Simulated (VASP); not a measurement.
Output of a VASP run:

### OUTCAR
```
 ion  position               nearest neighbor table
   1  0.000  0.000  0.000-   2 3.33   2 3.33   2 3.33   2 3.33   2 3.33   2 3.33   2 3.33   2 3.33
  LATTYP: Found a simple cubic cell.
 ALAT       =     3.8400000000
 Subroutine PRICEL returns:
 Original cell was already a primitive cell.
 Subroutine GETGRP returns: Found 48 space group operations
The static configuration has the point symmetry O_h .
The dynamic configuration has the point symmetry O_h .
 Subroutine INISYM returns: Found 48 space group operations
 Subroutine IBZKPT returns following result:
 Found     20 irreducible k-points:

 Following reciprocal coordinates:
            Coordinates               Weight
  0.000000  0.000000  0.000000      1.000000
  0.166667  0.000000  0.000000      6.000000
  0.333333  0.000000  0.000000      6.000000
  0.500000  0.000000  0.000000      3.000000
  0.166667  0.166667  0.000000     12.000000
  0.333333  0.166667  0.000000     24.000000
  0.500000  0.166667  0.000000     12.000000
  0.333333  0.333333  0.000000     12.000000
  0.500000  0.333333  0.000000     12.000000
  0.500000  0.500000  0.000000      3.000000
  0.166667  0.166667  0.166667      8.000000
  0.333333  0.166667  0.166667     24.000000
  0.500000  0.166667  0.166667     12.000000
  0.333333  0.333333  0.166667     24.000000
  0.500000  0.333333  0.166667     24.000000
  0.500000  0.500000  0.166667      6.000000
  0.333333  0.333333  0.333333      8.000000
  0.500000  0.333333  0.333333     12.000000
  0.500000  0.500000  0.333333      6.000000
  0.500000  0.500000  0.500000      1.000000
   k-points           NKPTS =     20   k-points in BZ     NKDIM =     20   number of bands    NBANDS=     14
   number of dos      NEDOS =    301   number of ions     NIONS =      2
   total plane-waves  NPLWV =  27000
   dimension x,y,z NGX =    30 NGY =   30 NGZ =   30
   dimension x,y,z NGXF=    60 NGYF=   60 NGZF=   60
   ions per type =               1   1
   PREC   = accura    normal or accurate (medium, high low for compatibility)
   ISTART =      0    job   : 0-new  1-cont  2-samecut
   ICHARG =      2    charge: 1-file 2-atom 10-const
   ISPIN  =      1    spin polarized calculation?
   LNONCOLLINEAR =      F non collinear calculations
   LSORBIT =      F    spin-orbit coupling
   INIWAV =      1    electr: 0-lowe 1-rand  2-diag
   ENCUT  =  520.0 eV  38.22 Ry    6.18 a.u.   7.14  7.14  7.14*2*pi/ulx,y,z
   NELM   =    100;   NELMIN=  2; NELMDL= -5     # of ELM steps
   EDIFF  = 0.1E-05   stopping-criterion for ELM
   LREAL  =      F    real-space projection
   NLSPLINE    = F    spline interpolate recip. space projectors
   LMAXMIX     =    4 max onsite mixed and CHGCAR
   VOSKOWN=      0    Vosko Wilk Nusair interpolation
   EDIFFG = -.1E-01   stopping-criterion for IOM
   NSW    =     60    number of steps for IOM
   NBLOCK =      1;   KBLOCK =     60    inner block; outer block
   IBRION =      2    ionic relax: 0-MD 1-quasi-New 2-CG
   NFREE  =      1    steps in history (QN), initial steepest desc. (CG)
   ISIF   =      3    stress and relaxation
   ISYM   =      2    0-nonsym 1-usesym 2-fastsym
   TEIN   =    0.0    initial temperature
   TEBEG  =    0.0;   TEEND  =   0.0 temperature during run
   SMASS  =  -3.00    Nose mass-parameter (am)
   PSTRESS=    0.0 pullay stress
   NELECT =      20.0000    total number of electrons
   EFERMI =   0.00;   METHOD = LEGACY
   ISMEAR =     0;   SIGMA  =   0.05  broadening in eV -4-tet -1-fermi 0-gaus
   IALGO  =     38    algorithm
   LDIAG  =      T    sub-space diagonalisation (order eigenvalues)
   IMIX   =      4    mixing-type and parameters
     AMIX     =   0.40;   BMIX     =  1.00
     AMIX_MAG =   1.60;   BMIX_MAG =  1.00
     AMIN     =   0.10
   METAGGA = R2SCAN    functional components
   VOSKOWN =     0    Vosko Wilk Nusair interpolation
   LHFCALC =     F    Hartree Fock is set to
   LHFONE  =     F    Hartree Fock one center treatment
   AEXX    =    0.0000 exact exchange contribution
...
```

File OSZICAR:
```
       N       E                     dE             d eps       ncg     rms          rms(c)
DAV:   1     0.390673754253E+02    0.39067E+02   -0.10226E+04   584   0.128E+03
DAV:   2    -0.630588291507E+02   -0.10213E+03   -0.98472E+02   710   0.258E+02
DAV:   3    -0.672053105047E+02   -0.41465E+01   -0.41378E+01   626   0.473E+01
DAV:   4    -0.672331060122E+02   -0.27796E-01   -0.27794E-01   674   0.464E+00
DAV:   5    -0.672334978737E+02   -0.39186E-03   -0.39186E-03   662   0.530E-01    0.319E+00
DAV:   6    -0.613744466939E+02    0.58591E+01   -0.23847E+00   572   0.153E+01    0.376E+00
DAV:   7    -0.614145003905E+02   -0.40054E-01   -0.29092E-01   560   0.561E+00    0.170E+00
DAV:   8    -0.614621216440E+02   -0.47621E-01   -0.48985E-01   566   0.632E+00    0.868E-01
DAV:   9    -0.614768392487E+02   -0.14718E-01   -0.13981E-01   560   0.368E+00    0.725E-01
DAV:  10    -0.615422570171E+02   -0.65418E-01   -0.43713E-02   590   0.186E+00    0.882E-02
DAV:  11    -0.615353416416E+02    0.69154E-02   -0.34613E-02   560   0.230E+00    0.341E-01
DAV:  12    -0.615357602045E+02   -0.41856E-03   -0.15584E-03   626   0.221E-01    0.390E-01
DAV:  13    -0.615382477892E+02   -0.24876E-02   -0.11635E-04   578   0.113E-01    0.379E-01
DAV:  14    -0.615472771659E+02   -0.90294E-02   -0.35689E-03   560   0.718E-01    0.490E-01
DAV:  15    -0.615494201719E+02   -0.21430E-02   -0.53460E-04   578   0.252E-01    0.498E-01
DAV:  16    -0.615496677226E+02   -0.24755E-03   -0.10160E-04   578   0.107E-01    0.505E-01
DAV:  17    -0.615496487795E+02    0.18943E-04   -0.32435E-05   572   0.595E-02    0.508E-01
DAV:  18    -0.615497031741E+02   -0.54395E-04   -0.58185E-06   572   0.251E-02    0.528E-01
DAV:  19    -0.615497081629E+02   -0.49889E-05   -0.67519E-07   376   0.548E-03    0.530E-01
DAV:  20    -0.615496460620E+02    0.62101E-04   -0.10496E-05   560   0.411E-02    0.483E-01
DAV:  21    -0.615493803701E+02    0.26569E-03   -0.34210E-04   560   0.129E-01    0.294E-01
DAV:  22    -0.615492966866E+02    0.83684E-04   -0.11059E-04   560   0.795E-02    0.184E-01
DAV:  23    -0.615492632954E+02    0.33391E-04   -0.34127E-05   614   0.464E-02    0.127E-01
DAV:  24    -0.615492396550E+02    0.23640E-04   -0.28855E-05   584   0.394E-02    0.697E-02
DAV:  25    -0.615492399379E+02   -0.28282E-06   -0.31905E-05   560   0.451E-02    0.196E-02
DAV:  26    -0.615492390756E+02    0.86228E-06   -0.71096E-06   560   0.172E-02
   1 F= -.61549239E+02 E0= -.61549239E+02  d E =-.615492E+02
       N       E                     dE             d eps       ncg     rms          rms(c)
DAV:   1    -0.615506217279E+02   -0.13818E-02   -0.27336E-02   560   0.145E+00    0.226E-01
DAV:   2    -0.615494167724E+02    0.12050E-02   -0.24655E-03   566   0.402E-01    0.698E-02
DAV:   3    -0.615492773944E+02    0.13938E-03   -0.64247E-04   560   0.235E-01    0.521E-02
DAV:   4    -0.615491255730E+02    0.15182E-03   -0.20685E-04   560   0.154E-01    0.768E-03
DAV:   5    -0.615492755669E+02   -0.14999E-03   -0.14664E-04   560   0.141E-01    0.386E-03
DAV:   6    -0.615493033504E+02   -0.27784E-04   -0.24764E-05   560   0.566E-02    0.282E-03
DAV:   7    -0.615493060594E+02   -0.27090E-05   -0.19639E-06   520   0.130E-02    0.128E-03
DAV:   8    -0.615493065297E+02   -0.47025E-06   -0.12645E-06   440   0.135E-02
   2 F= -.61549307E+02 E0= -.61549307E+02  d E =-.674541E-04
```

OUTCAR:
```
------------------------ aborting loop because EDIFF is reached ----------------------------------------
  FORCE on cell =-STRESS in cart. coord.  units (eV):
  Direction    XX          YY          ZZ          XY          YZ          ZX
  --------------------------------------------------------------------------------------
  Total       -0.0055613     -0.0055613     -0.0055613      0.0000000      0.0000000      0.0000000
  in kB       -0.1577940     -0.1577940     -0.1577940      0.0000000      0.0000000      0.0000000
  external PRESSURE =      -0.1577940 kB  Pullay stress =       0.0000000 kB
  volume of cell :       56.47
      direct lattice vectors                 reciprocal lattice vectors
     3.836469239  0.000000000  0.000000000     0.260656332  0.000000000 -0.000000000
    -0.000000000  3.836469239  0.000000000    -0.000000000  0.260656332  0.000000000
     0.000000000  0.000000000  3.836469239    -0.000000000 -0.000000000  0.260656332
 POSITION                                       TOTAL-FORCE (eV/Angst)
 -----------------------------------------------------------------------------------
      0.00000      0.00000      0.00000        -0.000000      0.000000      0.000000
      1.91823      1.91823      1.91823         0.000000      0.000000      0.000000
 -----------------------------------------------------------------------------------
    total drift:                                0.000000      0.000000     -0.000000
  FREE ENERGIE OF THE ION-ELECTRON SYSTEM (eV)
  ---------------------------------------------------
  free  energy   TOTEN  =       -61.5493065297 eV

  energy  without entropy=      -61.5493065297  energy(sigma->0) =      -61.54930653

 reached required accuracy - stopping structural energy minimisation
```
(Selected blocks of OUTCAR.)

POSCAR:
```
TlCl
1
    3.8400000000     0.0000000000     0.0000000000
    0.0000000000     3.8400000000     0.0000000000
    0.0000000000     0.0000000000     3.8400000000
Tl Cl
1 1
Direct
  0.0000000000   0.0000000000   0.0000000000
  0.5000000000   0.5000000000   0.5000000000
```

### Question
Write an INCAR and KPOINTS that could have produced this output.

### Answer
One answer among several that fit: the input of the run itself, r2SCAN meta-GGA, plane waves, VASP's PBE PAW potentials (set 64).

KPOINTS:
```
Automatic mesh
0
Gamma
6 6 6
0 0 0
```

**INCAR**
```
LMIXTAU  =  .True.
LWAVE  =  .False.
EDIFF  =  1E-6
ENCUT  =  520   # plane-wave cut-off (eV)
SYSTEM  =  TlCl
ISMEAR  =  0   # Gaussian
EDIFFG  =  -0.01   # ionic stop
PREC  =  Accurate
IBRION  =  2   # conjugate gradients
LMAXMIX  =  4   # l cut-off of mixed one-centre charges
NSW  =  60   # most ionic steps
ISIF  =  3   # ions, shape and volume
LCHARG  =  .False.
ALGO  =  Normal
NELM  =  100
SIGMA  =  0.05   # width (eV)
LASPH  =  .True.
METAGGA  =  R2SCAN
LREAL  =  .False.   # projection in real space or not
```

POTCAR, in this order: Tl_d Cl (PBE.64 set). Program: vasp_std.

The compound is TlCl in the CsCl type structure. This run relaxes it. Symmetry was kept, so distortions that lower it aren't found.
